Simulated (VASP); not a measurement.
# LaPd3 (Pm-3m) in VASP: single point with PBEsol

Aim: the single point of LaPd3 with PBEsol.

Everything below comes from runs of VASP 6.6.1. Logs are shortened: lines on timing, memory, paths and dates and some standing lists are left out, and cuts for length are marked.

### Step 1. The cell of the first run

Symmetry: Pm-3m, No. 221, cubic system. Conventional cell: a = 4.228 Å, b = 4.228 Å, c = 4.228 Å, α = 90.00°, β = 90.00°, γ = 90.00°. Within 3.9 Å of La (site symmetry m-3m) lie 12 Pd at 2.99 Å. Within 3.9 Å of Pd (site symmetry 4/mmm) lie 4 La at 2.99 Å and 8 Pd at 2.99 Å.

### Step 2. Single point, PBEsol

Contents of INCAR:

```
SYSTEM = LaPd3
PREC     = Accurate       ! precision mode
ENCUT    = 500            ! plane-wave cutoff, eV
EDIFF    = 1E-6           ! SCF threshold, eV
ISMEAR   = -5             ! smearing method
SIGMA    = 0.1            ! smearing width, eV
LREAL    = .FALSE.        ! projectors in reciprocal space
LASPH    = .TRUE.         ! aspherical terms in the spheres
NELM     = 200            ! most SCF steps
ALGO     = Normal         ! electronic algorithm
ISIF     = 2              ! what is computed and relaxed
LWAVE    = .FALSE.        ! write WAVECAR
LCHARG   = .FALSE.        ! write CHGCAR
GGA      = PS             ! functional
NBANDS   = 28             ! bands
GGA_COMPAT= .FALSE.      
LMAXMIX  = 6              ! l up to which the mixer works
```

Contents of KPOINTS:

```
regular mesh
0
G
  8 8 8
  0 0 0
```

Contents of POSCAR:

```
LaPd3
1.0
    4.2279988746      0.0000000000      0.0000000000
    0.0000000000      4.2279988746      0.0000000000
    0.0000000000      0.0000000000      4.2279988746
La Pd
1 3
Direct
    0.0000000000      0.0000000000      0.0000000000
    0.0000000000      0.5000000000      0.5000000000
    0.5000000000      0.5000000000      0.0000000000
    0.5000000000      0.0000000000      0.5000000000
```

Potentials or basis: VASP PAW PBE potentials, release 64 (La, Pd).

On the command line:

```console
> cat potpaw_PBE.64/La/POTCAR potpaw_PBE.64/Pd/POTCAR > POTCAR
> mpirun -np 1 vasp_std > vasp.out
```

OUTCAR:

```text
SYSTEM = LaPd3
   PREC = Accurate
   ENCUT = 500
   EDIFF = 1E-6
   ISMEAR = -5
   LREAL = .FALSE.
   LASPH = .TRUE.
   NELM = 200
   ISIF = 2
   GGA = PS

 ion  position               nearest neighbor table
   1  0.000  0.000  0.000-   2 2.99   3 2.99   4 2.99   2 2.99   4 2.99   2 2.99   3 2.99   2 2.99
                             3 2.99   4 2.99   4 2.99   3 2.99
   2  0.000  0.500  0.500-   1 2.99   3 2.99   4 2.99   1 2.99   3 2.99   1 2.99   4 2.99   1 2.99
                             3 2.99   4 2.99   3 2.99   4 2.99
   3  0.500  0.500  0.000-   1 2.99   2 2.99   4 2.99   2 2.99   4 2.99   1 2.99   4 2.99   4 2.99
                             1 2.99   2 2.99   2 2.99   1 2.99
   4  0.500  0.000  0.500-   1 2.99   2 2.99   3 2.99   1 2.99   3 2.99   2 2.99   3 2.99   3 2.99
                             1 2.99   2 2.99   1 2.99   2 2.99

  LATTYP: Found a simple cubic cell.
 ALAT       =     4.2279988746

  Lattice vectors:

 A1 = (   4.2279988746,   0.0000000000,   0.0000000000)
 A2 = (   0.0000000000,   4.2279988746,   0.0000000000)
 A3 = (   0.0000000000,   0.0000000000,   4.2279988746)

Analysis of symmetry for initial positions (statically):
=====================================================================
 Subroutine PRICEL returns:
 Original cell was already a primitive cell.

 Routine SETGRP: Setting up the symmetry group for a
 simple cubic supercell.

 Subroutine GETGRP returns: Found 48 space group operations
 (whereof 48 operations were pure point group operations)
 out of a pool of 48 trial point group operations.

The static configuration has the point symmetry O_h .

Analysis of symmetry for dynamics (positions and initial velocities):
=====================================================================
 Subroutine PRICEL returns:
 Original cell was already a primitive cell.

 Routine SETGRP: Setting up the symmetry group for a
 simple cubic supercell.

 Subroutine GETGRP returns: Found 48 space group operations
 (whereof 48 operations were pure point group operations)
 out of a pool of 48 trial point group operations.

The dynamic configuration has the point symmetry O_h .

 Subroutine INISYM returns: Found 48 space group operations
 (whereof 48 operations are pure point group operations),
 and found     1 'primitive' translations

----------------------------------------------------------------------------------------

                                     Primitive cell

  volume of cell :      75.5796

  direct lattice vectors                    reciprocal lattice vectors
     4.227998875  0.000000000  0.000000000     0.236518511  0.000000000  0.000000000
     0.000000000  4.227998875  0.000000000     0.000000000  0.236518511  0.000000000
     0.000000000  0.000000000  4.227998875     0.000000000  0.000000000  0.236518511

  length of vectors
     4.227998875  4.227998875  4.227998875     0.236518511  0.236518511  0.236518511

  position of ions in fractional coordinates (direct lattice)
     0.000000000  0.000000000  0.000000000
     0.000000000  0.500000000  0.500000000
     0.500000000  0.500000000  0.000000000
     0.500000000  0.000000000  0.500000000

  ion indices of the primitive-cell ions
   primitive index   ion index
                 1           1
                 2           2
                 3           3
                 4           4

----------------------------------------------------------------------------------------

 KPOINTS: regular mesh

Automatic generation of k-mesh.
 Grid dimensions read from file:
 generate k-points for:    8    8    8

 Generating k-lattice:

  Cartesian coordinates                     Fractional coordinates (reciprocal lattice)
     0.029564814  0.000000000  0.000000000     0.125000000  0.000000000  0.000000000
     0.000000000  0.029564814  0.000000000     0.000000000  0.125000000  0.000000000
     0.000000000  0.000000000  0.029564814     0.000000000  0.000000000  0.125000000

  Length of vectors
     0.029564814  0.029564814  0.029564814

  Shift w.r.t. Gamma in fractional coordinates (k-lattice)
     0.000000000  0.000000000  0.000000000

 TETIRR: Found    250 inequivalent tetrahedra from     3072

 Subroutine IBZKPT returns following result:
 ===========================================

 Found     35 irreducible k-points:

 Following reciprocal coordinates:
            Coordinates               Weight
  0.000000  0.000000  0.000000      1.000000
  0.125000  0.000000  0.000000      6.000000
  0.250000  0.000000  0.000000      6.000000
  0.375000  0.000000  0.000000      6.000000
  0.500000  0.000000  0.000000      3.000000
  0.125000  0.125000  0.000000     12.000000
[... 16 lines left out ...]
  0.375000  0.375000  0.125000     24.000000
  0.500000  0.375000  0.125000     24.000000
 [... further k-points ...]
   k-points           NKPTS =     35   k-points in BZ     NKDIM =     35   number of bands    NBANDS=     28
   number of dos      NEDOS =    301   number of ions     NIONS =      4
   total plane-waves  NPLWV =  32768
   dimension x,y,z NGX =    32 NGY =   32 NGZ =   32
   dimension x,y,z NGXF=    64 NGYF=   64 NGZF=   64
   ions per type =               1   3
   NGX,Y,Z   is equivalent  to a cutoff of  12.58, 12.58, 12.58 a.u.
   NGXF,Y,Z  is equivalent  to a cutoff of  25.16, 25.16, 25.16 a.u.
 SYSTEM =  LaPd3
   PREC   = accura    normal or accurate (medium, high low for compatibility)
   ISTART =      0    job   : 0-new  1-cont  2-samecut
   ICHARG =      2    charge: 1-file 2-atom 10-const
   ISPIN  =      1    spin polarized calculation?
   LNONCOLLINEAR =      F non collinear calculations
   LSORBIT =      F    spin-orbit coupling
   LASPH  =      T    aspherical Exc in radial PAW
   ENCUT  =  500.0 eV  36.75 Ry    6.06 a.u.   7.71  7.71  7.71*2*pi/ulx,y,z
   NELM   =    200;   NELMIN=  2; NELMDL= -5     # of ELM steps
   EDIFF  = 0.1E-05   stopping-criterion for ELM
   LREAL  =      F    real-space projection
   EDIFFG = 0.1E-04   stopping-criterion for IOM
   NSW    =      0    number of steps for IOM
   IBRION =     -1    ionic relax: 0-MD 1-quasi-New 2-CG
   NFREE  =      0    steps in history (QN), initial steepest desc. (CG)
   ISIF   =      2    stress and relaxation
   ISYM   =      2    0-nonsym 1-usesym 2-fastsym
   POTIM  = 0.5000    time-step for ionic-motion
   TEBEG  =    0.0;   TEEND  =   0.0 temperature during run
   PSTRESS=    0.0 pullay stress
   NELECT =      41.0000    total number of electrons
   NUPDOWN=      -1.0000    fix difference up-down
   EMIN   =  10.00;   EMAX   =-10.00  energy-range for DOS
   EFERMI =   0.00;   METHOD = LEGACY
   ISMEAR =    -5;   SIGMA  =   0.10  broadening in eV -4-tet -1-fermi 0-gaus
   EFERMI_NEDOS =   21; number of points for ismear=-14 and -15
   IALGO  =     38    algorithm
   IMIX   =      4    mixing-type and parameters
     AMIX     =   0.40;   BMIX     =  1.00
     AMIX_MAG =   1.60;   BMIX_MAG =  1.00
  volume/ion in A,a.u.               =      18.89       127.51
  Fermi-wavevector in a.u.,A,eV,Ry     =   1.335164  2.523094 24.254598  1.782663
  Thomas-Fermi vector in A             =   2.463889
   LORBIT       =      0    0 simple, 1 ext, 2 COOP (PROOUT), +10 PAW based schemes
   GGA     = PS    functional components
   LHFCALC =     F    Hartree Fock is set to
   AEXX    =    0.0000 exact exchange contribution
   IVDW    =     0    specifies the selected vdW correction
   LEPSILON=     F    determine dielectric tensor
   LRPA    =     F    only Hartree local field effects (RPA)
 non-spin polarized calculation
 Fermi weights with tetrahedron method with Bloechl corrections
  energy-cutoff  :      500.00
  volume of cell :       75.58
 maximum number of plane-waves:      1936
 NGX is ok and might be reduce to    32
   NGX = 15   NGY = 15   NGZ = 15

 number of electron      40.9999991 magnetization

 Free energy of the ion-electron system (eV)
  ---------------------------------------------------
  ext. energy  EPLUGINS =         0.00000000
  ---------------------------------------------------
  free energy    TOTEN  =       -26.30607290 eV

  energy without entropy =      -26.30607290  energy(sigma->0) =      -26.30607290

 E-fermi :   9.1895     XC(G=0): -12.1531

 val. band max:        9.5261302889   @ k =   0.5000   0.5000   0.5000
 cond. band min:       9.3887325608   @ k =   0.3750   0.2500   0.2500
 fundamental gap:     -0.1373977281
 Fermi energy:         9.1894597660

 k-point     1 :       0.0000    0.0000    0.0000
  band No.  band energies     occupation
      1     -22.3973      2.00000
      2      -6.1624      2.00000
      3      -6.1624      2.00000
      4      -6.1624      2.00000
      5       3.7238      2.00000
      6       4.5245      2.00000
[... 20 lines left out ...]
     27      12.4609      0.00000
     28      12.5164      0.00000

 k-point     2 :       0.1250    0.0000    0.0000
  band No.  band energies     occupation
      1     -22.3932      2.00000
      2      -6.2359      2.00000
      3      -6.1691      2.00000
      4      -6.1691      2.00000
      5       3.9220      2.00000
      6       4.6383      2.00000
[... 20 lines left out ...]
     27      12.4963      0.00000
     28      12.5408      0.00000

 k-point     3 :       0.2500    0.0000    0.0000
  band No.  band energies     occupation
      1     -22.3835      2.00000
      2      -6.4063      2.00000
      3      -6.1854      2.00000
      4      -6.1854      2.00000
      5       4.4402      2.00000
      6       4.9543      2.00000
[... 20 lines left out ...]
     27      12.3816      0.00000
     28      12.5998      0.00000

 k-point     4 :       0.3750    0.0000    0.0000
  band No.  band energies     occupation
      1     -22.3736      2.00000
      2      -6.5676      2.00000
      3      -6.2016      2.00000
      4      -6.2016      2.00000
      5       5.1017      2.00000
      6       5.3719      2.00000
[... 578 lines left out ...]
     27      12.5414      0.00000
     28      12.6151      0.00000

 k-point    23 :       0.3750    0.3750    0.1250
  band No.  band energies     occupation
      1     -22.3560      2.00000
      2      -6.4991      2.00000
      3      -6.4611      2.00000
      4      -6.2614      2.00000
      5       5.5084      2.00000
      6       5.6289      2.00000
[... 20 lines left out ...]
     27      12.5459      0.00000
     28      12.6568      0.00000

 k-point    24 :       0.5000    0.3750    0.1250
  band No.  band energies     occupation
      1     -22.3534      2.00000
      2      -6.5233      2.00000
      3      -6.4671      2.00000
      4      -6.2644      2.00000
      5       5.5710      2.00000
      6       5.7486      2.00000
[... 20 lines left out ...]
     27      12.5427      0.00000
     28      12.6628      0.00000

 [... further k-points ...]

------------------------ aborting loop because EDIFF is reached ----------------------------------------

  FORCE on cell =-STRESS in cart. coord.  units (eV):
  Direction    XX          YY          ZZ          XY          YZ          ZX
  --------------------------------------------------------------------------------------
  -------------------------------------------------------------------------------------
  Total       -2.9979496     -2.9979496     -2.9979496      0.0000000      0.0000000     -0.0000000
  in kB      -63.5521615    -63.5521615    -63.5521615      0.0000000      0.0000000     -0.0000000
  external PRESSURE =     -63.5521615 kB  Pullay stress =       0.0000000 kB

 VOLUME and BASIS-vectors are now :
 -----------------------------------------------------------------------------
  energy-cutoff  :      500.00
  volume of cell :       75.58
      direct lattice vectors                 reciprocal lattice vectors
     4.227998875  0.000000000  0.000000000     0.236518511  0.000000000  0.000000000
     0.000000000  4.227998875  0.000000000     0.000000000  0.236518511  0.000000000
     0.000000000  0.000000000  4.227998875     0.000000000  0.000000000  0.236518511

 POSITION                                       TOTAL-FORCE (eV/Angst)
 -----------------------------------------------------------------------------------
      0.00000      0.00000      0.00000         0.000000      0.000000      0.000000
      0.00000      2.11400      2.11400         0.000000      0.000000      0.000000
      2.11400      2.11400      0.00000         0.000000      0.000000      0.000000
      2.11400      0.00000      2.11400         0.000000      0.000000      0.000000
 -----------------------------------------------------------------------------------
    total drift:                                0.000000     -0.000000     -0.000000

  FREE ENERGIE OF THE ION-ELECTRON SYSTEM (eV)
  ---------------------------------------------------
  free  energy   TOTEN  =       -26.3060729027 eV

  energy  without entropy=      -26.3060729027  energy(sigma->0) =      -26.30607290
```

It took 56 s on 1 thread of Intel Xeon (Emerald Rapids), shared host; peak memory 0.23 GiB.

Results:

```yaml
Free_energy: -26.3061 eV
Pressure: -6.4 GPa
Band_gap_on_the_k_mesh: zero (an odd number of electrons rules out a gap without spin polarisation)
```

Caveat: the cell stands under tension; the PAW data sets were made with another functional, which shifts forces and pressure a little; spin-orbit coupling is left out, which moves the levels of the heavy elements; tetrahedron occupations give inexact forces and stress in metals.
